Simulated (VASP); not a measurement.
# Mo2C in VASP: notebook

The runs below take Mo2C through single point, with PBE+D3(BJ).

All numbers are computed with VASP 6.6.1; they aren't measurements. Logs are shortened: lines on timing, memory, paths and dates and some standing lists are left out, and cuts for length are marked.

## 1. The cell of the first run

The cell holds a slab with vacuum, 6 atoms: a = 2.884 Å, b = 2.884 Å, c = 22.598 Å, α = 90.00°, β = 90.00°, γ = 120.00°.

The cell was built by a generator and needn't be a form met in nature.

## 2. Single point, PBE+D3(BJ) (upper layer slid by (0/6, 2/6) of the cell)

INCAR reads:

```
  ALGO = Fast
  DIPOL = 0.5 0.5 0.397
  EDIFF = 1E-6
  ENCUT = 520
  GGA = PE
  IDIPOL = 3
  ISIF = 2
  ISMEAR = 0
  IVDW = 12
  LASPH = True
  LCHARG = False
  LDIPOL = True
  LREAL = False
  LWAVE = False
  NBANDS = 41
  NELM = 60
  PREC = Accurate
  SIGMA = 0.1
```

KPOINTS reads:

```
k-points
0
Gamma
  12 12 1
```

POSCAR reads:

```
Mo2C
1.0
    2.8837299939      0.0000000000      0.0000000000
   -1.4418649969      2.4973834324      0.0000000000
    0.0000000000      0.0000000000     22.5975465397
Mo C
4 2
Direct
    0.3333333333      0.6666666667      0.3119264854
    0.6666666667      0.3333333333      0.1991366626
    0.0000000000      1.3333333333      0.5950887861
    0.3333333333      1.0000000000      0.4822989633
    0.0000000000      0.0000000000      0.2555315740
   -0.3333333333      0.6666666667      0.5386938747
```

Potentials or basis: VASP PAW PBE potentials, release 64 (Mo_sv, C).

Started as:

```
$ cat potpaw_PBE.64/Mo_sv/POTCAR potpaw_PBE.64/C/POTCAR > POTCAR
$ mpirun -np 1 vasp_std > vasp.out
```

OUTCAR:

```text
EDIFF = 1E-6
   ENCUT = 520
   GGA = PE
   ISIF = 2
   ISMEAR = 0
   IVDW = 12
   LASPH = True
   LREAL = False
   NELM = 60
   PREC = Accurate
 IVDW          = 12

 ion  position               nearest neighbor table
   1  0.333  0.667  0.312-   5 2.10   5 2.10   5 2.10   2 3.04   2 3.04   2 3.04
   2  0.667  0.333  0.199-   5 2.10   5 2.10   5 2.10   1 3.04   1 3.04   1 3.04
   3  0.000  0.333  0.595-   6 2.10   6 2.10   6 2.10   4 3.04   4 3.04   4 3.04
   4  0.333  0.000  0.482-   6 2.10   6 2.10   6 2.10   3 3.04   3 3.04   3 3.04
   5  0.000  0.000  0.256-   1 2.10   2 2.10   1 2.10   2 2.10   1 2.10   2 2.10
   6  0.667  0.667  0.539-   3 2.10   4 2.10   3 2.10   4 2.10   4 2.10   3 2.10

  LATTYP: Found a hexagonal cell.
 ALAT       =     2.8837299939
 C/A-ratio  =     7.8362213479

  Lattice vectors:

 A1 = (   2.8837299939,   0.0000000000,   0.0000000000)
 A2 = (  -1.4418649969,   2.4973834324,   0.0000000000)
 A3 = (   0.0000000000,   0.0000000000,  22.5975465397)

Analysis of symmetry for initial positions (statically):
=====================================================================
 Subroutine PRICEL returns:
 Original cell was already a primitive cell.

 Routine SETGRP: Setting up the symmetry group for a
 hexagonal supercell.

 Subroutine GETGRP returns: Found  2 space group operations
 (whereof  1 operations were pure point group operations)
 out of a pool of 24 trial point group operations.

The static configuration has the point symmetry C_1 .
 The point group associated with its full space group is S_2 .

Analysis of symmetry for dynamics (positions and initial velocities):
=====================================================================
 Subroutine PRICEL returns:
 Original cell was already a primitive cell.

 Routine SETGRP: Setting up the symmetry group for a
 hexagonal supercell.

 Subroutine GETGRP returns: Found  2 space group operations
 (whereof  1 operations were pure point group operations)
 out of a pool of 24 trial point group operations.

The dynamic configuration has the point symmetry C_1 .
 The point group associated with its full space group is S_2 .

 Subroutine INISYM returns: Found  2 space group operations
 (whereof  1 operations are pure point group operations),
 and found     1 'primitive' translations

----------------------------------------------------------------------------------------

                                     Primitive cell

  volume of cell :     162.7425

  direct lattice vectors                    reciprocal lattice vectors
     2.883729994  0.000000000  0.000000000     0.346773104  0.200209545  0.000000000
    -1.441864997  2.497383432  0.000000000     0.000000000  0.400419089  0.000000000
     0.000000000  0.000000000 22.597546540     0.000000000  0.000000000  0.044252592

  length of vectors
     2.883729994  2.883729994 22.597546540     0.400419089  0.400419089  0.044252592

  position of ions in fractional coordinates (direct lattice)
     0.333333333  0.666666667  0.311926485
     0.666666667  0.333333333  0.199136663
     0.000000000  0.333333333  0.595088786
     0.333333333  0.000000000  0.482298963
     0.000000000  0.000000000  0.255531574
     0.666666667  0.666666667  0.538693875

  ion indices of the primitive-cell ions
   primitive index   ion index
                 1           1
                 2           2
                 3           3
                 4           4
                 5           5
                 6           6

----------------------------------------------------------------------------------------

 KPOINTS: k-points

Automatic generation of k-mesh.
 Grid dimensions read from file:
 generate k-points for:   12   12    1

 Generating k-lattice:

  Cartesian coordinates                     Fractional coordinates (reciprocal lattice)
     0.028897759  0.016684129  0.000000000     0.083333333  0.000000000  0.000000000
     0.000000000  0.033368257  0.000000000     0.000000000  0.083333333  0.000000000
     0.000000000  0.000000000  0.044252592     0.000000000  0.000000000  1.000000000

  Length of vectors
     0.033368257  0.033368257  0.044252592

  Shift w.r.t. Gamma in fractional coordinates (k-lattice)
     0.000000000  0.000000000  0.000000000

 Subroutine IBZKPT returns following result:
 ===========================================

 Found     74 irreducible k-points:

 Following reciprocal coordinates:
            Coordinates               Weight
  0.000000  0.000000  0.000000      1.000000
  0.083333 -0.000000  0.000000      2.000000
  0.000000  0.083333  0.000000      2.000000
 -0.083333  0.083333  0.000000      2.000000
  0.166667 -0.000000  0.000000      2.000000
  0.000000  0.166667  0.000000      2.000000
[... 16 lines left out ...]
  0.166667  0.083333  0.000000      2.000000
 -0.083333  0.250000  0.000000      2.000000
 [... further k-points ...]
   k-points           NKPTS =     74   k-points in BZ     NKDIM =     74   number of bands    NBANDS=     41
   number of dos      NEDOS =    301   number of ions     NIONS =      6
   total plane-waves  NPLWV =  96768
   dimension x,y,z NGX =    24 NGY =   24 NGZ =  168
   dimension x,y,z NGXF=    48 NGYF=   48 NGZF=  336
   ions per type =               4   2
   NGX,Y,Z   is equivalent  to a cutoff of  13.84, 13.84, 12.36 a.u.
   NGXF,Y,Z  is equivalent  to a cutoff of  27.67, 27.67, 24.72 a.u.
 SYSTEM =  unknown system
   PREC   = accura    normal or accurate (medium, high low for compatibility)
   ISTART =      0    job   : 0-new  1-cont  2-samecut
   ICHARG =      2    charge: 1-file 2-atom 10-const
   ISPIN  =      1    spin polarized calculation?
   LNONCOLLINEAR =      F non collinear calculations
   LSORBIT =      F    spin-orbit coupling
   LASPH  =      T    aspherical Exc in radial PAW
   ENCUT  =  520.0 eV  38.22 Ry    6.18 a.u.   5.36  5.36 42.02*2*pi/ulx,y,z
   NELM   =     60;   NELMIN=  2; NELMDL= -5     # of ELM steps
   EDIFF  = 0.1E-05   stopping-criterion for ELM
   LREAL  =      F    real-space projection
   EDIFFG = 0.1E-04   stopping-criterion for IOM
   NSW    =      0    number of steps for IOM
   IBRION =     -1    ionic relax: 0-MD 1-quasi-New 2-CG
   NFREE  =      0    steps in history (QN), initial steepest desc. (CG)
   ISIF   =      2    stress and relaxation
   ISYM   =      2    0-nonsym 1-usesym 2-fastsym
   POTIM  = 0.5000    time-step for ionic-motion
   TEBEG  =    0.0;   TEEND  =   0.0 temperature during run
   PSTRESS=    0.0 pullay stress
   NELECT =      64.0000    total number of electrons
   NUPDOWN=      -1.0000    fix difference up-down
   EMIN   =  10.00;   EMAX   =-10.00  energy-range for DOS
   EFERMI =   0.00;   METHOD = LEGACY
   ISMEAR =     0;   SIGMA  =   0.10  broadening in eV -4-tet -1-fermi 0-gaus
   EFERMI_NEDOS =   21; number of points for ismear=-14 and -15
   IALGO  =     68    algorithm
   IMIX   =      4    mixing-type and parameters
     AMIX     =   0.40;   BMIX     =  1.00
     AMIX_MAG =   1.60;   BMIX_MAG =  1.00
  volume/ion in A,a.u.               =      27.12       183.04
  Fermi-wavevector in a.u.,A,eV,Ry     =   1.199410  2.266557 19.573139  1.438585
  Thomas-Fermi vector in A             =   2.335274
   LORBIT       =      0    0 simple, 1 ext, 2 COOP (PROOUT), +10 PAW based schemes
   GGA     = PE    functional components
   LHFCALC =     F    Hartree Fock is set to
   AEXX    =    0.0000 exact exchange contribution
   IVDW    =    12    specifies the selected vdW correction
   LEPSILON=     F    determine dielectric tensor
   LRPA    =     F    only Hartree local field effects (RPA)
 non-spin polarized calculation
 RMM-DIIS sequential band-by-band and
 Gauss-broadening in eV      SIGMA  =   0.10
  energy-cutoff  :      520.00
  volume of cell :      162.74
 maximum number of plane-waves:      4441
 NGX is ok and might be reduce to    24
   NGX = 11   NGY = 11   NGZ = 85

 dipolmoment           0.000000      0.000000      0.000059 electrons x Angstroem

 number of electron      64.0000002 magnetization

 dipolmoment           0.000000      0.000000     -0.000004 electrons x Angstroem

 Free energy of the ion-electron system (eV)
  ---------------------------------------------------
  ext. energy  EPLUGINS =         0.00000000
  ---------------------------------------------------
  free energy    TOTEN  =       -57.74343273 eV

  energy without entropy =      -57.73129031  energy(sigma->0) =      -57.73736152

 E-fermi :   2.9605     XC(G=0):  -7.2101

 val. band max:        2.9165892683   @ k =  -0.1667   0.0833   0.0000
 cond. band min:       2.9648868652   @ k =   0.4167   0.0833   0.0000
 fundamental gap:      0.0482975969
 Fermi energy:         2.9604602728

 k-point     1 :       0.0000    0.0000    0.0000
  band No.  band energies     occupation
      1     -58.3261      2.00000
      2     -58.3258      2.00000
      3     -58.2547      2.00000
      4     -58.2546      2.00000
      5     -32.7940      2.00000
      6     -32.7888      2.00000
[... 33 lines left out ...]
     40       4.1414      0.00000
     41       5.3714      0.00000

 k-point     2 :       0.0833   -0.0000    0.0000
  band No.  band energies     occupation
      1     -58.3173      2.00000
      2     -58.3170      2.00000
      3     -58.2471      2.00000
      4     -58.2470      2.00000
      5     -32.7793      2.00000
      6     -32.7743      2.00000
[... 33 lines left out ...]
     40       4.3290      0.00000
     41       4.3408      0.00000

 k-point     3 :       0.0000    0.0833    0.0000
  band No.  band energies     occupation
      1     -58.3173      2.00000
      2     -58.3170      2.00000
      3     -58.2471      2.00000
      4     -58.2470      2.00000
      5     -32.7793      2.00000
      6     -32.7743      2.00000
[... 875 lines left out ...]
      2     -58.2715      2.00000
      3     -58.2084      2.00000
      4     -58.2084      2.00000
      5     -32.7082      2.00000
      6     -32.7041      2.00000
[... 33 lines left out ...]
     40       4.5943      0.00000
     41       5.3460      0.00000

 k-point    24 :      -0.0833    0.2500    0.0000
  band No.  band energies     occupation
      1     -58.2718      2.00000
      2     -58.2715      2.00000
      3     -58.2084      2.00000
      4     -58.2084      2.00000
      5     -32.7077      2.00000
      6     -32.7041      2.00000
[... 33 lines left out ...]
     40       4.5880      0.00000
     41       5.3492      0.00000

 [... further k-points ...]

------------------------ aborting loop because EDIFF is reached ----------------------------------------

 vacuum level on the upper side and lower side of the slab       (xc-potential included)        -0.234        -0.233

 Edisp (eV)   -2.26015

 E8    (eV) :    -1.0338

  FORCE on cell =-STRESS in cart. coord.  units (eV):
  Direction    XX          YY          ZZ          XY          YZ          ZX
  --------------------------------------------------------------------------------------
  -------------------------------------------------------------------------------------
  Total       0.54229     0.85346    -4.28060    -0.18792     0.41307    -0.30044
  in kB       5.33879     8.40217   -42.14194    -1.85003     4.06657    -2.95783
  external pressure =       -9.47 kB  Pullay stress =        0.00 kB

 VOLUME and BASIS-vectors are now :
 -----------------------------------------------------------------------------
  energy-cutoff  :      520.00
  volume of cell :      162.74
      direct lattice vectors                 reciprocal lattice vectors
     2.883729994  0.000000000  0.000000000     0.346773104  0.200209545  0.000000000
    -1.441864997  2.497383432  0.000000000     0.000000000  0.400419089  0.000000000
     0.000000000  0.000000000 22.597546540     0.000000000  0.000000000  0.044252592

 POSITION                                       TOTAL-FORCE (eV/Angst)
 -----------------------------------------------------------------------------------
     -0.00000      1.66492      7.04877         0.081148     -0.073751      0.859938
      1.44186      0.83246      4.50000         0.008005     -0.005014      0.093819
     -0.48062      0.83246     13.44755        -0.008005      0.005014     -0.093819
      0.96124      0.00000     10.89877        -0.081148      0.073751     -0.859938
      0.00000      0.00000      5.77439        -0.013115     -0.013230      0.011054
      0.96124      1.66492     12.17316         0.013115      0.013230     -0.011054
 -----------------------------------------------------------------------------------
    total drift:                                0.000000      0.000001     -0.000339

  FREE ENERGIE OF THE ION-ELECTRON SYSTEM (eV)
  ---------------------------------------------------
  free  energy   TOTEN  =       -60.0035841616 eV

  energy  without entropy=      -59.9914417412  energy(sigma->0) =      -59.99751295

 vacuum level on the upper side and lower side of the slab         7.677         7.679
```

Wall time 10 min (1 thread of Intel Xeon Platinum 8375C at 2.90GHz (Ice Lake), shared host); peak memory 0.55 GiB.

Results:

```yaml
Free_energy: -60.0036 eV
Largest_force: 0.867 eV/Å
Band_gap_on_the_k_mesh: none (metal or under the smearing width)
Dispersion_energy_per_atom: -0.377 eV
```

Forces on the atoms (eV/Å):
```
Mo   0.081 -0.074  0.860
Mo   0.008 -0.005  0.094
Mo  -0.008  0.005 -0.094
Mo  -0.081  0.074 -0.860
C   -0.013 -0.013  0.011
C    0.013  0.013 -0.011
```

## 3. Single point, PBE+D3(BJ) (upper layer slid by (2/6, 1/6) of the cell)

INCAR reads:

```
SYSTEM = Mo2C
PREC     = Accurate       ! precision mode
ENCUT    = 520            ! plane-wave cutoff, eV
EDIFF    = 1E-7           ! SCF threshold, eV
ISMEAR   = 0              ! smearing method
SIGMA    = 0.1            ! smearing width, eV
LREAL    = .FALSE.        ! projectors in reciprocal space
LASPH    = .TRUE.         ! aspherical terms in the spheres
NELM     = 100            ! most SCF steps
ALGO     = Fast           ! electronic algorithm
ISIF     = 2              ! what is computed and relaxed
LWAVE    = .FALSE.        ! write WAVECAR
LCHARG   = .FALSE.        ! write CHGCAR
LDIPOL   = .TRUE.       
IDIPOL   = 3            
DIPOL    = 0.5 0.5 0.397
GGA      = PE             ! functional
IVDW     = 12             ! dispersion correction
NBANDS   = 41             ! bands
```

KPOINTS reads:

```
regular mesh
0
G
  12 12 1
  0 0 0
```

POSCAR reads:

```
Mo2C
1.0
    2.8837299939      0.0000000000      0.0000000000
   -1.4418649969      2.4973834324      0.0000000000
    0.0000000000      0.0000000000     22.5975465397
Mo C
4 2
Direct
    0.3333333333      0.6666666667      0.3119264854
    0.6666666667      0.3333333333      0.1991366626
    0.3333333333      1.1666666667      0.5950887861
    0.6666666667      0.8333333333      0.4822989633
    0.0000000000      0.0000000000      0.2555315740
    0.0000000000      0.5000000000      0.5386938747
```

Potentials or basis: VASP PAW PBE potentials, release 64 (Mo_sv, C).

Started as:

```
$ cat potpaw_PBE.64/Mo_sv/POTCAR potpaw_PBE.64/C/POTCAR > POTCAR
$ mpirun -np 1 vasp_std > vasp.out
```

It took 6.6 min on 1 thread of Intel Xeon Platinum 8375C at 2.90GHz (Ice Lake), shared host; peak memory 0.43 GiB.

Results (log left out):

| Quantity | Value |
| --- | --- |
| Free energy | -59.9915 eV |
| Largest force | 0.848 eV/Å |
| Band gap on the k mesh | none (metal or under the smearing width) |
| Dispersion energy per atom | -0.377 eV |

Forces on the atoms (eV/Å):
```
Mo  -0.125 -0.072  0.836
Mo  -0.008 -0.005  0.096
Mo   0.008  0.005 -0.096
Mo   0.125  0.072 -0.836
C    0.005  0.003  0.008
C   -0.005 -0.003 -0.008
```

Levels at points of the mesh, in eV from the Fermi level:
| k point | band 30 | band 31 | band 32 | band 33 | band 34 | band 35 |
| --- | --- | --- | --- | --- | --- | --- |
| (0.00, 0.00, 0.00) | -1.06 | -1.05 | -0.65 | -0.65 | 0.61 | 0.62 |
| (0.50, 0.00, 0.00) | 0.10 | 1.03 | 1.08 | 1.25 | 1.32 | 1.39 |
| (0.00, 0.50, 0.00) | 0.14 | 0.92 | 1.06 | 1.29 | 1.29 | 1.44 |
